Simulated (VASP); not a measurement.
Computed with PBEsol GGA, VASP's PBE PAW potentials (set 64) (plane waves; VASP).

Gaps are without spin-orbit coupling.

| Item | Result |
|---|---|
| volume per atom | 12.19 Å³/atom |
| band gap (over mesh and band path) | 2.37 eV |
| smallest direct gap (over mesh and band path) | 2.48 eV |

Task: Which relaxed crystal gives these values?
A. MnAlF5, Immm (71)
B. NaH, Fm-3m (225)
C. GaSe, P6_3/mmc (194)
D. CdF2, Fm-3m (225)

Result: A, MnAlF5, Immm (71), run in ferromagnetic order with one Mn per primitive cell, so that antiferromagnetic orders, which can shift the gap, weren't tried
